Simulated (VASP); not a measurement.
These are PBE GGA, VASP's PBE PAW potentials (set 64) (plane waves; VASP) settings.

VASP ran on this input.

### KPOINTS
```
Regular mesh
0
gamma
  7 7 7
0 0 0
```

File POSCAR:
```
SrSe
1
    0.0000000000     3.0868775199     3.0868775199
    3.0868775199     0.0000000000     3.0868775199
    3.0868775199     3.0868775199     0.0000000000
Sr Se
1 1
Direct
  0.0000000000   0.0000000000   0.0000000000
  0.5000000000   0.5000000000   0.5000000000
```

**INCAR**
```
SYSTEM = SrSe
PREC = Accurate; ENCUT = 520; LREAL = F
LASPH = T
EDIFF = 1E-7; NELM = 100; ALGO = Normal
LMAXMIX = 4
ISMEAR = 0; SIGMA = 0.05
GGA = PE
ISIF = 2
LWAVE = F; LCHARG = F
```

POTCAR, in this order: Sr_sv Se (PBE.64 set). Program: vasp_std.

### Question
What will the output report for the number of irreducible k-points (NKPTS), largest plane-wave count, number of space-group operations, FFT grid (NGX, NGY, NGZ)?

### Answer

The number of irreducible k-points (NKPTS) comes out as 20. The largest plane-wave count is 1600 and the number of space-group operations comes out as 48. The FFT grid (NGX, NGY, NGZ) is 32 × 32 × 32.

The compound is SrSe in the rock salt structure. This cell is one point of a volume scan, at 0.94 of the reference volume.
